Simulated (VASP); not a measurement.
Method: modified Becke-Johnson potential (mBJ), VASP's PBE PAW potentials (set 64) (plane waves; VASP).

VASP ran on this input.

### INCAR
```
LCHARG = .FALSE.
PREC = Accurate
LASPH = .TRUE.   ! aspherical one-centre terms
LMIXTAU = .TRUE.
LREAL = .FALSE.   ! projection in real space or not
METAGGA = MBJ
EDIFF = 1E-6   ! SCF stop (eV)
ALGO = Normal   ! blocked Davidson
SYSTEM = C
ENCUT = 500   ! plane-wave cut-off (eV)
NELM = 200   ! most electronic steps
LWAVE = .FALSE.
ISIF = 0
ISMEAR = 0   ! Gaussian
SIGMA = 0.05
```

File POSCAR:
```
C
1
    2.4684735706     0.0000000000     0.0000000000
   -1.2342367853     2.1377612494     0.0000000000
    0.0000000000     0.0000000000    27.1978481215
C
4
Direct
  0.0000000000   0.0000000000   0.5736147465
  0.0000000000   0.0000000000   0.4263852535
  0.3333330000   0.6666670000   0.4263904960
  0.6666670000   0.3333330000   0.5736095040
```

KPOINTS_OPT:
```
k-points along high-symmetry lines
7
Line-mode
Reciprocal
  0.000000   0.000000   0.000000 ! GAMMA
  0.500000   0.000000   0.000000 ! M

  0.500000   0.000000   0.000000 ! M
  0.333333   0.333333   0.000000 ! K

  0.333333   0.333333   0.000000 ! K
  0.000000   0.000000   0.000000 ! GAMMA

  0.000000   0.000000   0.000000 ! GAMMA
  0.000000   0.000000   0.500000 ! A

  0.000000   0.000000   0.500000 ! A
  0.500000   0.000000   0.500000 ! L

  0.500000   0.000000   0.500000 ! L
  0.333333   0.333333   0.500000 ! H

  0.333333   0.333333   0.500000 ! H
  0.000000   0.000000   0.500000 ! A

  0.500000   0.000000   0.500000 ! L
  0.500000   0.000000   0.000000 ! M

  0.333333   0.333333   0.500000 ! H
  0.333333   0.333333   0.000000 ! K
```

### KPOINTS
```
Automatic
0
Gamma
8 8 1
0 0 0
```

POTCAR, in this order: C (PBE.64 set). Program: vasp_std. Read from the step before: WAVECAR.

Output

OUTCAR:
```
 ion  position               nearest neighbor table
   1  0.000  0.000  0.574-   4 1.43   4 1.43   4 1.43
   2  0.000  0.000  0.426-   3 1.43   3 1.43   3 1.43
   3  0.333  0.667  0.426-   2 1.43   2 1.43   2 1.43
   4  0.667  0.333  0.574-   1 1.43   1 1.43   1 1.43
  LATTYP: Found a hexagonal cell.
 ALAT       =     2.4684735706
 C/A-ratio  =    11.0180835823
 Subroutine PRICEL returns:
 Original cell was already a primitive cell.
 Subroutine GETGRP returns: Found 12 space group operations
The static configuration has the point symmetry D_3d.
The dynamic configuration has the point symmetry D_3d.
 Subroutine INISYM returns: Found 12 space group operations
 Subroutine IBZKPT returns following result:
 Found     10 irreducible k-points:

 Following reciprocal coordinates:
            Coordinates               Weight
  0.000000  0.000000  0.000000      1.000000
  0.125000 -0.000000  0.000000      6.000000
  0.250000 -0.000000  0.000000      6.000000
  0.375000 -0.000000  0.000000      6.000000
  0.500000 -0.000000  0.000000      3.000000
  0.125000  0.125000  0.000000      6.000000
  0.250000  0.125000  0.000000     12.000000
  0.375000  0.125000  0.000000     12.000000
  0.250000  0.250000  0.000000      6.000000
  0.375000  0.250000  0.000000      6.000000
   k-points           NKPTS =     10   k-points in BZ     NKDIM =     10   number of bands    NBANDS=     12
   number of dos      NEDOS =    301   number of ions     NIONS =      4
   total plane-waves  NPLWV =  64800
   dimension x,y,z NGX =    18 NGY =   18 NGZ =  200
   dimension x,y,z NGXF=    36 NGYF=   36 NGZF=  400
   ions per type =               4
   PREC   = accura    normal or accurate (medium, high low for compatibility)
   ISTART =      1    job   : 0-new  1-cont  2-samecut
   ICHARG =      0    charge: 1-file 2-atom 10-const
   ISPIN  =      1    spin polarized calculation?
   LNONCOLLINEAR =      F non collinear calculations
   LSORBIT =      F    spin-orbit coupling
   INIWAV =      1    electr: 0-lowe 1-rand  2-diag
   ENCUT  =  500.0 eV  36.75 Ry    6.06 a.u.   4.50  4.50 49.59*2*pi/ulx,y,z
   NELM   =    200;   NELMIN=  2; NELMDL=  0     # of ELM steps
   EDIFF  = 0.1E-05   stopping-criterion for ELM
   LREAL  =      F    real-space projection
   NLSPLINE    = F    spline interpolate recip. space projectors
   LMAXMIX     =    2 max onsite mixed and CHGCAR
   VOSKOWN=      0    Vosko Wilk Nusair interpolation
   EDIFFG = 0.1E-04   stopping-criterion for IOM
   NSW    =      0    number of steps for IOM
   NBLOCK =      1;   KBLOCK =      1    inner block; outer block
   IBRION =     -1    ionic relax: 0-MD 1-quasi-New 2-CG
   NFREE  =      0    steps in history (QN), initial steepest desc. (CG)
   ISIF   =      0    stress and relaxation
   ISYM   =      2    0-nonsym 1-usesym 2-fastsym
   TEIN   =    0.0    initial temperature
   TEBEG  =    0.0;   TEEND  =   0.0 temperature during run
   SMASS  =  -3.00    Nose mass-parameter (am)
   PSTRESS=    0.0 pullay stress
   NELECT =      16.0000    total number of electrons
   EFERMI =   0.00;   METHOD = LEGACY
   ISMEAR =     0;   SIGMA  =   0.05  broadening in eV -4-tet -1-fermi 0-gaus
   IALGO  =     38    algorithm
   LDIAG  =      T    sub-space diagonalisation (order eigenvalues)
   IMIX   =      4    mixing-type and parameters
     AMIX     =   0.40;   BMIX     =  1.00
     AMIX_MAG =   1.60;   BMIX_MAG =  1.00
     AMIN     =   0.10
   METAGGA = MBJ    functional components
   VOSKOWN =     0    Vosko Wilk Nusair interpolation
   LHFCALC =     F    Hartree Fock is set to
   LHFONE  =     F    Hartree Fock one center treatment
   AEXX    =    0.0000 exact exchange contribution
   IVDW    =     0    specifies the selected vdW correction
...
```

File OSZICAR:
```
...
DAV: 119     0.901100954499E+01   -0.64578E-02   -0.16481E-02   240   0.168E+00    0.411E-02
DAV: 120     0.901523416486E+01    0.42246E-02   -0.13770E-01   240   0.857E+00    0.433E-02
DAV: 121     0.900043998592E+01   -0.14794E-01   -0.78722E-02   240   0.383E+00    0.476E-02
DAV: 122     0.900269327861E+01    0.22533E-02   -0.34756E-02   240   0.254E+00    0.561E-02
DAV: 123     0.900177397745E+01   -0.91930E-03   -0.81718E-03   264   0.148E+00    0.547E-02
DAV: 124     0.899968921110E+01   -0.20848E-02   -0.78761E-03   240   0.134E+00    0.536E-02
DAV: 125     0.899980970206E+01    0.12049E-03   -0.69682E-03   240   0.123E+00    0.540E-02
DAV: 126     0.900040108197E+01    0.59138E-03   -0.62628E-03   276   0.129E+00    0.512E-02
DAV: 127     0.900689456015E+01    0.64935E-02   -0.80450E-03   244   0.141E+00    0.540E-02
DAV: 128     0.900808520831E+01    0.11906E-02   -0.12060E-02   240   0.186E+00    0.560E-02
DAV: 129     0.900863371368E+01    0.54851E-03   -0.55184E-03   248   0.135E+00    0.542E-02
DAV: 130     0.900717931373E+01   -0.14544E-02   -0.95159E-03   240   0.152E+00    0.539E-02
DAV: 131     0.900863539988E+01    0.14561E-02   -0.47612E-03   240   0.116E+00    0.539E-02
DAV: 132     0.900728650318E+01   -0.13489E-02   -0.15687E-02   240   0.189E+00    0.537E-02
DAV: 133     0.900606003911E+01   -0.12265E-02   -0.86863E-03   240   0.128E+00    0.531E-02
DAV: 134     0.900540180584E+01   -0.65823E-03   -0.72477E-03   240   0.125E+00    0.520E-02
DAV: 135     0.900957271422E+01    0.41709E-02   -0.11669E-02   244   0.166E+00    0.551E-02
DAV: 136     0.901457930343E+01    0.50066E-02   -0.29028E-02   244   0.258E+00    0.666E-02
DAV: 137     0.902138786309E+01    0.68086E-02   -0.19757E-02   272   0.217E+00    0.882E-02
DAV: 138     0.902530706123E+01    0.39192E-02   -0.14767E-02   256   0.180E+00    0.854E-02
DAV: 139     0.902653350500E+01    0.12264E-02   -0.46425E-03   264   0.100E+00    0.831E-02
DAV: 140     0.902651204867E+01   -0.21456E-04   -0.88431E-04   256   0.467E-01    0.818E-02
DAV: 141     0.902667454215E+01    0.16249E-03   -0.25977E-04   260   0.292E-01    0.812E-02
DAV: 142     0.902128994699E+01   -0.53846E-02   -0.17793E-02   244   0.168E+00    0.593E-02
DAV: 143     0.902088544225E+01   -0.40450E-03   -0.10714E-02   276   0.188E+00    0.608E-02
DAV: 144     0.901908446666E+01   -0.18010E-02   -0.59912E-03   256   0.112E+00    0.610E-02
DAV: 145     0.901917412506E+01    0.89658E-04   -0.13821E-02   240   0.199E+00    0.612E-02
DAV: 146     0.901851252238E+01   -0.66160E-03   -0.77706E-03   240   0.145E+00    0.611E-02
DAV: 147     0.901490299000E+01   -0.36095E-02   -0.17177E-02   240   0.168E+00    0.664E-02
DAV: 148     0.901427164594E+01   -0.63134E-03   -0.72355E-03   240   0.118E+00    0.690E-02
DAV: 149     0.901536856158E+01    0.10969E-02   -0.40885E-03   240   0.104E+00    0.695E-02
DAV: 150     0.901452797072E+01   -0.84059E-03   -0.78992E-04   240   0.383E-01    0.697E-02
DAV: 151     0.901455330491E+01    0.25334E-04   -0.14907E-02   240   0.191E+00    0.710E-02
DAV: 152     0.900300219538E+01   -0.11551E-01   -0.32757E-02   244   0.275E+00    0.728E-02
DAV: 153     0.899389467213E+01   -0.91075E-02   -0.17922E-02   240   0.157E+00    0.753E-02
DAV: 154     0.900350475236E+01    0.96101E-02   -0.24032E-02   240   0.260E+00    0.726E-02
DAV: 155     0.900306177768E+01   -0.44297E-03   -0.70114E-03   316   0.156E+00    0.736E-02
DAV: 156     0.900518357463E+01    0.21218E-02   -0.98865E-03   300   0.149E+00    0.745E-02
DAV: 157     0.899167763219E+01   -0.13506E-01   -0.24947E-02   244   0.166E+00    0.590E-02
DAV: 158     0.898961792921E+01   -0.20597E-02   -0.88246E-03   240   0.129E+00    0.507E-02
DAV: 159     0.899017055732E+01    0.55263E-03   -0.10068E-02   240   0.113E+00    0.518E-02
DAV: 160     0.899075977641E+01    0.58922E-03   -0.21882E-03   248   0.695E-01    0.525E-02
DAV: 161     0.899382340401E+01    0.30636E-02   -0.75093E-03   240   0.142E+00    0.512E-02
DAV: 162     0.899877765604E+01    0.49543E-02   -0.32377E-02   244   0.253E+00    0.504E-02
DAV: 163     0.899432676224E+01   -0.44509E-02   -0.23578E-02   248   0.210E+00    0.559E-02
DAV: 164     0.899181031081E+01   -0.25165E-02   -0.76967E-03   248   0.127E+00    0.626E-02
DAV: 165     0.899380588036E+01    0.19956E-02   -0.13372E-02   240   0.152E+00    0.686E-02
DAV: 166     0.900017695457E+01    0.63711E-02   -0.26324E-02   240   0.280E+00    0.686E-02
DAV: 167     0.899951003908E+01   -0.66692E-03   -0.30567E-02   244   0.252E+00    0.566E-02
DAV: 168     0.899469056360E+01   -0.48195E-02   -0.15219E-02   248   0.185E+00    0.628E-02
DAV: 169     0.899178847411E+01   -0.29021E-02   -0.11020E-02   252   0.148E+00    0.617E-02
DAV: 170     0.898873929805E+01   -0.30492E-02   -0.33594E-03   292   0.892E-01    0.588E-02
DAV: 171     0.900561926132E+01    0.16880E-01   -0.21752E-02   240   0.219E+00    0.588E-02
DAV: 172     0.899353694851E+01   -0.12082E-01   -0.61529E-02   240   0.240E+00    0.576E-02
DAV: 173     0.898188812134E+01   -0.11649E-01   -0.26833E-02   240   0.245E+00    0.606E-02
DAV: 174     0.899282068802E+01    0.10933E-01   -0.30002E-02   244   0.312E+00    0.625E-02
DAV: 175     0.899246502111E+01   -0.35567E-03   -0.27745E-02   240   0.226E+00    0.686E-02
DAV: 176     0.901156008963E+01    0.19095E-01   -0.13122E-01   240   0.675E+00    0.776E-02
DAV: 177     0.902318898885E+01    0.11629E-01   -0.17277E-02   284   0.203E+00    0.792E-02
DAV: 178     0.903070939705E+01    0.75204E-02   -0.98810E-03   256   0.157E+00    0.819E-02
DAV: 179     0.902683366603E+01   -0.38757E-02   -0.11496E-02   240   0.142E+00    0.806E-02
DAV: 180     0.903044889463E+01    0.36152E-02   -0.20462E-02   240   0.239E+00    0.829E-02
DAV: 181     0.902951364493E+01   -0.93525E-03   -0.82530E-03   252   0.153E+00    0.820E-02
DAV: 182     0.900051964657E+01   -0.28994E-01   -0.14095E-01   244   0.381E+00    0.534E-02
DAV: 183     0.900209091297E+01    0.15713E-02   -0.93093E-03   256   0.127E+00    0.531E-02
DAV: 184     0.899905965532E+01   -0.30313E-02   -0.99806E-03   276   0.123E+00    0.490E-02
DAV: 185     0.899022143114E+01   -0.88382E-02   -0.45234E-03   276   0.998E-01    0.509E-02
DAV: 186     0.896402760993E+01   -0.26194E-01   -0.44365E-02   244   0.210E+00    0.578E-02
DAV: 187     0.897100671276E+01    0.69791E-02   -0.94082E-03   348   0.140E+00    0.699E-02
DAV: 188     0.896879250341E+01   -0.22142E-02   -0.43057E-03   268   0.109E+00    0.721E-02
DAV: 189     0.896713538981E+01   -0.16571E-02   -0.52945E-03   248   0.107E+00    0.704E-02
DAV: 190     0.896402796957E+01   -0.31074E-02   -0.22004E-02   244   0.149E+00    0.722E-02
DAV: 191     0.897443924922E+01    0.10411E-01   -0.53270E-03   288   0.108E+00    0.619E-02
DAV: 192     0.897645282123E+01    0.20136E-02   -0.32944E-02   240   0.188E+00    0.590E-02
DAV: 193     0.897743902241E+01    0.98620E-03   -0.85236E-03   240   0.119E+00    0.582E-02
DAV: 194     0.897369921701E+01   -0.37398E-02   -0.31934E-03   288   0.776E-01    0.601E-02
DAV: 195     0.897583666546E+01    0.21374E-02   -0.37400E-03   240   0.151E+00    0.599E-02
DAV: 196     0.897632414899E+01    0.48748E-03   -0.63252E-04   308   0.479E-01    0.599E-02
DAV: 197     0.898349550767E+01    0.71714E-02   -0.31804E-02   248   0.207E+00    0.628E-02
DAV: 198     0.898569262751E+01    0.21971E-02   -0.59845E-03   240   0.894E-01    0.581E-02
DAV: 199     0.899120397561E+01    0.55113E-02   -0.27345E-02   240   0.215E+00    0.588E-02
DAV: 200     0.899442221108E+01    0.32182E-02   -0.42654E-03   316   0.976E-01
   1 F= 0.89944222E+01 E0= 0.89944222E+01  d E =-.530687E-12
       N       E                     dE             ncg
       N       E                     dE             ncg
       N       E                     dE             ncg
       N       E                     dE             ncg
       N       E                     dE             ncg
       N       E                     dE             ncg
       N       E                     dE             ncg
```

**OUTCAR**
```
------------------------ aborting loop EDIFF was not reached (unconverged)  ----------------------------
  volume of cell :      143.52
      direct lattice vectors                 reciprocal lattice vectors
     2.468473571  0.000000000  0.000000000     0.405108652  0.233889542  0.000000000
    -1.234236785  2.137761249  0.000000000     0.000000000  0.467779084  0.000000000
     0.000000000  0.000000000 27.197848122     0.000000000  0.000000000  0.036767615
 POSITION                                       TOTAL-FORCE (eV/Angst)
 -----------------------------------------------------------------------------------
      0.00000      0.00000     15.60109         0.000000      0.000000     -0.128549
      0.00000      0.00000     11.59676         0.000000     -0.000000      0.128549
     -0.00000      1.42517     11.59690         0.000000     -0.000000      0.200799
      1.23424      0.71259     15.60094        -0.000000      0.000000     -0.200799
 -----------------------------------------------------------------------------------
    total drift:                               -0.000000     -0.000000      0.000000
  FREE ENERGIE OF THE ION-ELECTRON SYSTEM (eV)
  ---------------------------------------------------
  free  energy   TOTEN  =         8.9944222111 eV

  energy  without entropy=        8.9944222111  energy(sigma->0) =        8.99442221

     CMBJ =    1.0000

     CMBJA=   -0.0120

     CMBJB=    1.0230

     CMBJE=    0.5000

    CMBJ =    2.0000
```
(Selected blocks of OUTCAR.)

File stdout:
```
...
DAV: 196     0.897632414899E+01    0.48748E-03   -0.63252E-04   308   0.479E-01    0.599E-02
DAV: 197     0.898349550767E+01    0.71714E-02   -0.31804E-02   248   0.207E+00    0.628E-02
DAV: 198     0.898569262751E+01    0.21971E-02   -0.59845E-03   240   0.894E-01    0.581E-02
DAV: 199     0.899120397561E+01    0.55113E-02   -0.27345E-02   240   0.215E+00    0.588E-02
DAV: 200     0.899442221108E+01    0.32182E-02   -0.42654E-03   316   0.976E-01

 -----------------------------------------------------------------------------
|                                                                             |
|           W    W    AA    RRRRR   N    N  II  N    N   GGGG   !!!           |
|           W    W   A  A   R    R  NN   N  II  NN   N  G    G  !!!           |
|           W    W  A    A  R    R  N N  N  II  N N  N  G       !!!           |
|           W WW W  AAAAAA  RRRRR   N  N N  II  N  N N  G  GGG   !            |
|           WW  WW  A    A  R   R   N   NN  II  N   NN  G    G                |
|           W    W  A    A  R    R  N    N  II  N    N   GGGG   !!!           |
|                                                                             |
|     The electronic self-consistency was not achieved in the given           |
|     number of steps (NELM). The forces and other quantities evaluated       |
|     might not be reliable so examine the results carefully. If you find     |
|     spurious results, we suggest increasing NELM, if you were close to      |
|     convergence or switching to a different ALGO or adjusting the           |
|     density mixing parameters otherwise.                                    |
|                                                                             |
 -----------------------------------------------------------------------------

   1 F= 0.89944222E+01 E0= 0.89944222E+01  d E =-.530687E-12
 Start KPOINTS_OPT (optional k-point list driver)
k-point batch [1-10\63]
       N       E                     dE             ncg
k-point batch [11-20\63]
       N       E                     dE             ncg
k-point batch [21-30\63]
       N       E                     dE             ncg
k-point batch [31-40\63]
       N       E                     dE             ncg
k-point batch [41-50\63]
       N       E                     dE             ncg
k-point batch [51-60\63]
       N       E                     dE             ncg
k-point batch [61-63\63]
       N       E                     dE             ncg
```

Convergence was not reached.

mBJ is a potential without an energy functional, so its total energy has no meaning. The levels of this run can't be trusted either: the density is not self-consistent, and mBJ's parameter c comes from an average of |∇ρ|/ρ over the cell, which is ill-defined with a wide vacuum (CMBJ ends at 2.0000 here). The cell holds a wide vacuum, so values per volume refer to the whole cell.

The cell is AB-stacked bilayer graphene with vacuum. Its geometry comes from a PBE relaxation; PBE lacks the dispersion forces that bind the layers, so they stand too far apart here.
